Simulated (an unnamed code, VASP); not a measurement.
# Cross-check of Ta2BPSNO (Ta2NOS MXene under honeycomb BP, AB) between VASP and the unnamed code, part 2 of 2

One calculation is typed for both programs; each brings its own data sets. How far apart do they land? Of the first pair: The structure shown is the start of the unnamed-code relaxation below; VASP solves that cell, so the two are compared at the walk's first step.

VASP 6.6.1 and the unnamed code.

So far: Set-up; the unnamed code: relaxation, PBE with D3(BJ).

## 3. VASP: single point, PBE with D3(BJ), start cell, pair 1

Level of this step: PBE with D3(BJ), zero-moment start; plane waves and PAW (S, Ta_pv, N, O, P, B) (VASP).

The same cell, functional, mesh and smearing now go to VASP, with its own data sets.

Lines of VASP's logs that name or quote its potential files are left out.

File INCAR:

```
SYSTEM = Ta2BPSNO
PREC = Accurate
ENCUT = 520
EDIFF = 1E-06
NELM = 200
ISMEAR = -1
SIGMA = 0.05
LREAL = .FALSE.
ALGO = Normal
GGA = PE
IVDW = 12
NBANDS = 34
ISPIN = 2
MAGMOM = 0 -0 0 0 -0 0 -0
LASPH = .TRUE.
LMAXMIX = 4
LORBIT = 11
LWAVE = .FALSE.
LCHARG = .FALSE.
ISIF = 2
LDIPOL = .TRUE.
IDIPOL = 3
DIPOL = 0.5 0.5 0.505
LVHAR = .TRUE.
GGA_COMPAT = .FALSE.
NELMDL = -8
KPAR = 2
```

File POSCAR:

```
Ta2BPSNO
1.0
    3.1822900000      0.0000000000      0.0000000000
   -1.5911450000      2.7559440000      0.0000000000
    0.0000000000      0.0000000000     48.1829260000
S Ta N O P B
1 2 1 1 1 1
Direct
    0.3333333333      0.6666666667      0.4109339478
    0.6666666666      0.3333333334      0.4488595815
    0.3333333333      0.6666666667      0.5005257464
    1.0000000000      0.0000000000      0.4746926743
    0.6666666666      0.3333333334      0.5257656208
    1.0000000000      0.0000000000      0.5890660522
    0.6666666666      0.3333333334      0.5890660522
```

File KPOINTS:

```
Automatic mesh
0
Gamma
12 12 1
0 0 0
```

PAW data sets: S, Ta_pv, N, O, P and B (PBE family, release 64).

Command:

```sh
> mpirun -np 2 vasp_std
```

Numbers of over 12 decimals in the logs are rounded to 6 here.

What it wrote:

```text
[banner, memory and clock lines left out]
running    2 mpi-ranks, on    1 nodes
 distrk:  each k-point on    1 cores,    2 groups
 distr:  one band on    1 cores,    1 groups

 POSCAR found type information on POSCAR S TaN O P B
 POSCAR found :  6 types and       7 ions
 LDA part: xc-table for (Slater+PW92), standard interpolation
 POSCAR, INCAR and KPOINTS ok, starting setup
 FFT: planning ... GRIDC
 FFT: planning ... GRID_SOFT
 FFT: planning ... GRID
 WAVECAR not read
 entering main loop
       N       E                     dE             d eps       ncg     rms          rms(c)
DAV:   1     0.359607836140E+03    0.35961E+03   -0.20728E+04  3088   0.105E+03
DAV:   2    -0.189980695831E+02   -0.37861E+03   -0.36250E+03  3592   0.248E+02
DAV:   3    -0.653639277467E+02   -0.46366E+02   -0.45491E+02  3250   0.854E+01
DAV:   4    -0.670407947656E+02   -0.16769E+01   -0.16597E+01  3440   0.179E+01
DAV:   5    -0.670910966708E+02   -0.50302E-01   -0.50124E-01  3560   0.288E+00
DAV:   6    -0.670927586258E+02   -0.16620E-02   -0.16606E-02  3664   0.532E-01
DAV:   7    -0.670927915219E+02   -0.32896E-04   -0.32882E-04  3600   0.734E-02
DAV:   8    -0.670927927675E+02   -0.12456E-05   -0.12453E-05  3656   0.136E-02    0.305E+01
DAV:   9    -0.612652435818E+02    0.58275E+01   -0.32878E+01  3100   0.300E+01    0.145E+01
DAV:  10    -0.777050820409E+02   -0.16440E+02   -0.80486E+01  3990   0.377E+01    0.174E+01
DAV:  11    -0.685826300405E+02    0.91225E+01   -0.36405E+02  3964   0.349E+01    0.130E+01
DAV:  12    -0.611084865976E+02    0.74741E+01   -0.29274E+01  3258   0.209E+01    0.617E+00
DAV:  13    -0.599266575172E+02    0.11818E+01   -0.25185E+00  3318   0.847E+00    0.326E+00
DAV:  14    -0.597978369706E+02    0.12882E+00   -0.49822E-01  3304   0.302E+00    0.224E+00
[...]
DAV:  32    -0.595987121763E+02   -0.29706E-04   -0.10136E-05  2674   0.125E-02    0.979E-03
DAV:  33    -0.595987302161E+02   -0.18040E-04   -0.17104E-06  2468   0.474E-03    0.969E-03
DAV:  34    -0.595987518743E+02   -0.21658E-04   -0.72869E-07  2358   0.292E-03    0.638E-03
DAV:  35    -0.595987588514E+02   -0.69772E-05   -0.44293E-07  1918   0.259E-03    0.299E-03
DAV:  36    -0.595987679112E+02   -0.90598E-05   -0.10263E-06  2244   0.336E-03    0.198E-03
DAV:  37    -0.595987729426E+02   -0.50314E-05   -0.26389E-07  1904   0.175E-03    0.246E-03
DAV:  38    -0.595987752618E+02   -0.23192E-05   -0.12467E-07  1788   0.132E-03    0.453E-04
DAV:  39    -0.595987761305E+02   -0.86869E-06   -0.34406E-08  1762   0.653E-04
   1 F= -.61506360E+02 E0= -.61499753E+02  d E =-.132138E-01  mag=    -0.0001
```

Parts of OUTCAR (step 3):

```text
ion  position               nearest neighbor table
   1  0.333  0.667  0.411-   2 2.59   2 2.59   2 2.59
   2  0.667  0.333  0.449-   4 2.22   4 2.22   4 2.22   1 2.59   1 2.59   1 2.59   3 3.09   3 3.09
                             3 3.09
   3  0.333  0.667  0.501-   5 2.20   5 2.20   5 2.20   4 2.22   4 2.22   4 2.22   2 3.09   2 3.09
                             2 3.09
   4  0.000  0.000  0.475-   3 2.22   3 2.22   3 2.22   2 2.22   2 2.22   2 2.22
   5  0.667  0.333  0.526-   3 2.20   3 2.20   3 2.20
   6  0.000  0.000  0.589-   7 1.84   7 1.84   7 1.84
   7  0.667  0.333  0.589-   6 1.84   6 1.84   6 1.84

  LATTYP: Found a hexagonal cell.
 ALAT       =     3.1822900000
 C/A-ratio  =    15.1409601262

 Subroutine GETGRP returns: Found  6 space group operations
 (whereof  6 operations were pure point group operations)

The static configuration has the point symmetry C_3v.

 Found     19 irreducible k-points:

   k-points           NKPTS =     19   k-points in BZ     NKDIM =     19   number of bands    NBANDS=     34

   dimension x,y,z NGX =    24 NGY =   24 NGZ =  360
   dimension x,y,z NGXF=    48 NGYF=   48 NGZF=  720

   ENCUT  =  520.0 eV  38.22 Ry    6.18 a.u.   5.92  5.92 89.59*2*pi/ulx,y,z

   NELECT =      47.0000    total number of electrons

 k-points in reciprocal lattice and weights: Automatic mesh
   0.00000000  0.00000000  0.00000000       0.007
   0.08333333 -0.00000000  0.00000000       0.042
   0.16666667 -0.00000000  0.00000000       0.042
   0.25000000 -0.00000000  0.00000000       0.042
   0.33333333  0.00000000  0.00000000       0.042
   0.41666667 -0.00000000  0.00000000       0.042
   0.50000000 -0.00000000  0.00000000       0.021
   0.08333333  0.08333333  0.00000000       0.042
   0.16666667  0.08333333  0.00000000       0.083
[...]
0.33333333  0.25000000  0.00000000       0.083
   0.33333333  0.33333333  0.00000000       0.014

 dipolmoment           0.000000      0.000000      0.004390 electrons x Angstroem

 average (electrostatic) potential at core
       1 -94.2690       2 -46.6435       3 -47.3750       4 -73.5527       5 -78.9879
       6 -90.8406       7 -34.8701

 E-fermi :  -2.5668

 spin component 1
 k-point     1 :       0.0000    0.0000    0.0000
  band No.  band energies     occupation
    ...
     21      -3.7423      1.00000
     22      -3.7423      1.00000
     23      -3.4738      1.00000
     24      -3.1800      1.00000
     25      -3.1800      1.00000
     26      -1.9343      0.00000
     27      -1.3793      0.00000
     28      -1.3793      0.00000
     29      -0.2348      0.00000
     30      -0.2041      0.00000
    ...

 k-point     2 :       0.0833   -0.0000    0.0000
  band No.  band energies     occupation
    ...
     21      -4.3176      1.00000
     22      -3.9019      1.00000
     23      -3.6126      1.00000
     24      -2.9394      0.99942
     25      -2.9263      0.99925
     26      -1.8086      0.00000
     27      -1.2963      0.00000
     28      -1.2638      0.00000
     29      -0.4252      0.00000
     30      -0.1660      0.00000
    ...

 k-point     3 :       0.1667   -0.0000    0.0000
  band No.  band energies     occupation
    ...
     21      -4.8128      1.00000
     22      -4.1839      1.00000
     23      -4.0390      1.00000
     24      -2.5970      0.64659
     25      -2.5955      0.63970
     26      -1.7810      0.00000
     27      -0.9342      0.00000
     28      -0.8690      0.00000
     29      -0.3718      0.00000
     30      -0.0658      0.00000
    ...

 k-point     4 :       0.2500   -0.0000    0.0000
  band No.  band energies     occupation
    ...
     19      -5.7756      1.00000
     20      -5.4837      1.00000
     21      -5.3405      1.00000
     22      -4.7132      1.00000
     23      -4.1211      1.00000
     24      -2.2578      0.00206
     25      -2.1259      0.00015
     26      -1.8268      0.00000
     27      -0.6840      0.00000
     28      -0.3735      0.00000
    ...

 k-point     5 :       0.3333    0.0000    0.0000
  band No.  band energies     occupation
    ...
     19      -6.0070      1.00000
     20      -5.7750      1.00000
     21      -5.2358      1.00000
     22      -4.7078      1.00000
     23      -4.2097      1.00000
     24      -2.0616      0.00004
     25      -1.6104      0.00000
     26      -1.4530      0.00000
     27      -0.3307      0.00000
     28      -0.0209      0.00000
    ...

 k-point     6 :       0.4167   -0.0000    0.0000
  band No.  band energies     occupation
    ...
     19      -6.0527      1.00000
     20      -6.0029      1.00000
     21      -5.3408      1.00000
     22      -4.2757      1.00000
     23      -3.9589      1.00000
     24      -2.1463      0.00022
     25      -1.0085      0.00000
     26      -0.8088      0.00000
     27      -0.2766      0.00000
     28       0.1040      0.00000
    ...

 Edisp (eV)   -1.90758

  Total      -3.88455    -3.88455   -11.90396     0.00000     0.00000     0.00000
  in kB     -14.72814   -14.72814   -45.13346     0.00000     0.00000     0.00000
  external pressure =      -24.86 kB  Pullay stress =        0.00 kB

  energy-cutoff  :      520.00
  volume of cell :      422.57
      direct lattice vectors                 reciprocal lattice vectors
     3.182290000  0.000000000  0.000000000     0.314239117  0.181426038  0.000000000
    -1.591145000  2.755944000  0.000000000     0.000000000  0.362852075  0.000000000
     0.000000000  0.000000000 48.182926000     0.000000000  0.000000000  0.020754240

 POSITION                                       TOTAL-FORCE (eV/Angst)
 -----------------------------------------------------------------------------------
     -0.00000      1.83730     19.80000         0.000000      0.000000      2.622167
      1.59114      0.91865     21.62737        -0.000000     -0.000000     -1.202862
     -0.00000      1.83730     24.11679         0.000000      0.000000      0.170541
      0.00000      0.00000     22.87208         0.000000      0.000000      0.689329
      1.59114      0.91865     25.33293        -0.000000      0.000000     -2.316724
      0.00000      0.00000     28.38293        -0.000000     -0.000000      0.032577
      1.59114      0.91865     28.38293         0.000000     -0.000000      0.004971
 -----------------------------------------------------------------------------------
    total drift:                                0.000000     -0.000001      0.000297

  FREE ENERGIE OF THE ION-ELECTRON SYSTEM (eV)
  ---------------------------------------------------
  free  energy   TOTEN  =       -61.5063596780 eV

  energy  without entropy=      -61.4931458646  energy(sigma->0) =      -61.49975277

 vacuum level on the upper side and lower side of the slab         2.628         2.538

 total charge
# of ion       s       p       d       tot
------------------------------------------
    1        1.367   2.305   0.000   3.672
    2        0.273   6.191   2.333   8.798
    3        0.265   6.196   2.231   8.692
    4        1.233   2.489   0.000   3.723
    5        1.572   3.369   0.000   4.942
    6        0.994   1.640   0.000   2.634
    7        0.707   1.276   0.000   1.983
--------------------------------------------------
tot          6.412  23.467   4.564  34.443

 magnetization (x)
# of ion       s       p       d       tot
------------------------------------------
    1        0.000   0.000   0.000   0.000
    2       -0.000  -0.000  -0.000  -0.000
    3       -0.000  -0.000  -0.000  -0.000
    4        0.000   0.000   0.000   0.000
    5        0.000   0.000   0.000   0.000
    6        0.000   0.000   0.000   0.000
    7        0.000   0.000   0.000   0.000
--------------------------------------------------
tot          0.000   0.000  -0.000  -0.000

[... 4 further parts left out ...]
```

## 4. Comparison

Known differences besides the potentials themselves: the unnamed code cuts the interaction across the vacuum, VASP repeats the sheet with a dipole correction (LDIPOL); the data sets hold 51 valence electrons in the unnamed code (on its default PAW (the set named soft_2) files) and 47 in VASP; the cutoff is 420 eV in the unnamed code and 520 eV in VASP. Total energies have different zeros and are not compared.

Forces (eV/Å; atoms numbered as in POSCAR):

| atom | unnamed code x, y, z | VASP x, y, z |
| --- | --- | --- |
| S1 | 0.000, 0.000, 2.624 | 0.000, 0.000, 2.622 |
| Ta2 | 0.000, 0.000, -1.168 | 0.000, 0.000, -1.203 |
| Ta3 | 0.000, 0.000, 0.179 | 0.000, 0.000, 0.171 |
| N4 | 0.000, 0.000, 0.691 | 0.000, 0.000, 0.689 |
| O5 | 0.000, 0.000, -2.363 | 0.000, 0.000, -2.317 |
| P6 | 0.000, 0.000, 0.032 | 0.000, 0.000, 0.033 |
| B7 | 0.000, 0.000, 0.006 | 0.000, 0.000, 0.005 |

The forces differ by 13 meV/Å r.m.s., which is 1.5 % of the r.m.s. force of 0.822 eV/Å (both taken over all components). Moments aren't recorded for both runs of this pair, so they may hold unlike magnetic states. Where the cell holds vacuum, a pressure given here is an average over it and none of the material.

## 5. The unnamed code: relaxation, PBE with D3(BJ)

This run makes the geometry at which the two programs are then compared.

The structure compared here is the end of the unnamed-code relaxation.

This is the run of step 2 again, met here at its other cell.

## 6. VASP: single point, PBE with D3(BJ), relaxed cell, pair 2

The same cell, functional, mesh and smearing now go to VASP, with its own data sets.

INCAR is that of step 3.

File POSCAR:

```
Ta2BPSNO
1.0
    3.1953680145      0.0000000000      0.0000000000
   -1.5976840072      2.7672698750      0.0000000000
    0.0000000000      0.0000000000     48.1829259374
S Ta N O P B
1 2 1 1 1 1
Direct
    0.3333333333      0.6666666667      0.4169724517
    0.6666666666      0.3333333334      0.4505989471
    0.3333333333      0.6666666667      0.4992761689
    1.0000000000      0.0000000000      0.4762585793
    0.6666666666      0.3333333334      0.5209731592
    1.0000000000      0.0000000000      0.5874312073
    0.6666666666      0.3333333334      0.5873991551
```

KPOINTS is that of step 3.

Command:

```sh
> mpirun -np 2 vasp_std
```

What it wrote:

```text
[... set-up lines as in an earlier step ...]
 entering main loop
       N       E                     dE             d eps       ncg     rms          rms(c)
DAV:   1     0.367954114157E+03    0.36795E+03   -0.20853E+04  3128   0.105E+03
DAV:   2    -0.174788442557E+02   -0.38543E+03   -0.36753E+03  3538   0.248E+02
DAV:   3    -0.657740348611E+02   -0.48295E+02   -0.47371E+02  3242   0.874E+01
DAV:   4    -0.674639921516E+02   -0.16900E+01   -0.16725E+01  3458   0.180E+01
[...]
DAV:  34    -0.601993100147E+02   -0.58991E-05   -0.28686E-07  2114   0.199E-03    0.751E-04
DAV:  35    -0.601993128490E+02   -0.28343E-05   -0.18265E-07  2114   0.122E-03    0.747E-04
DAV:  36    -0.601993131693E+02   -0.32022E-06   -0.37853E-08  1780   0.621E-04
   1 F= -.62152106E+02 E0= -.62146795E+02  d E =-.106203E-01  mag=    -0.0001
```

Parts of OUTCAR (step 6):

```text
 Edisp (eV)   -1.95279

  Total       0.16089     0.16089     0.10205     0.00000    -0.00000    -0.00000
  in kB       0.60503     0.60503     0.38374     0.00000    -0.00000    -0.00000
  external pressure =        0.53 kB  Pullay stress =        0.00 kB

 POSITION                                       TOTAL-FORCE (eV/Angst)
 -----------------------------------------------------------------------------------
     -0.00000      1.84485     20.09095         0.000000      0.000000     -0.005109
      1.59768      0.92242     21.71118         0.000000      0.000000     -0.038242
     -0.00000      1.84485     24.05659        -0.000000     -0.000000      0.002341
      0.00000      0.00000     22.94753        -0.000000      0.000000     -0.006372
      1.59768      0.92242     25.10201         0.000000      0.000000      0.047650
      0.00000      0.00000     28.30415        -0.000000      0.000000      0.000288
      1.59768      0.92242     28.30261        -0.000000      0.000000     -0.000557
 -----------------------------------------------------------------------------------
    total drift:                                0.000000     -0.000000      0.000853

  FREE ENERGIE OF THE ION-ELECTRON SYSTEM (eV)
  ---------------------------------------------------
  free  energy   TOTEN  =       -62.1521056234 eV

  energy  without entropy=      -62.1414853318  energy(sigma->0) =      -62.14679548

 magnetization (x)
# of ion       s       p       d       tot
------------------------------------------
    1        0.000   0.000   0.000   0.000
    2       -0.000  -0.000  -0.000  -0.000
    3       -0.000  -0.000  -0.000  -0.000
    4        0.000   0.000   0.000   0.000
    5        0.000   0.000   0.000   0.000
    6        0.000   0.000   0.000   0.000
    7        0.000   0.000   0.000   0.000
--------------------------------------------------
tot          0.000   0.000  -0.000   0.000

[... 1 part as in an earlier step ...]

[... 2 further parts left out ...]
[key lines of the parts left out:]
E-fermi :  -2.4692
```

## 7. Side by side

What differs besides the data sets and the points named for the pairs above, as far as they apply: the data sets hold 51 valence electrons in the unnamed code (on its default PAW (the set named soft_2) files) and 47 in VASP. Total energies have different zeros and are not compared.

The largest component of a force difference here is 47 meV/Å. Where the cell holds vacuum, a pressure given here is an average over it and none of the material.

## 8. What the set-up changes

Further runs change the set-up of one program: the unnamed code's method, potentials or start, or VASP's data sets, cutoff or form of LDA. The table gives that difference for each run.

| run | r.m.s. force difference (meV/Å) |
| --- | --- |
| as above | 13 |
| VASP with the data sets S, Ta_sv_GW, N, O, P and B | 10 |

## 9. Summary of results

- r.m.s. force difference (single point, PBE with D3(BJ), start cell, pair 1): 1.5 % of the r.m.s. force
- r.m.s. force difference (single point, PBE with D3(BJ), relaxed cell, pair 2): 13 meV/Å

What this shows: The r.m.s. force difference is 13 meV/Å (single point, PBE with D3(BJ), relaxed cell, pair 2), beyond the 12 meV/Å picked in this series as the mark of a large difference. The data sets hold unlike numbers of valence electrons (51 in the unnamed code and 47 in VASP), so part of the differences may come from the potentials. For single point, PBE with D3(BJ), relaxed cell, pair 2, no further run moves any of the tabulated differences by more than a quarter of its size. How closely two codes agree says nothing of how well the functional describes the real material.

[Lines on the potential files, build, host, timing and source positions are cut from VASP's logs without a mark.]

[Logs are printed without paths, hosts, clocks, repeated set-up lines and the standing remarks that a program may print on its own settings, such as how far it seeks lower states.]

[Hosts, paths, dates, database ids (printed as entryN), source tags and the programs' standing remarks are cut or masked in the printed files.]

[VASP runs that did not converge can be left out without a line of their own.]
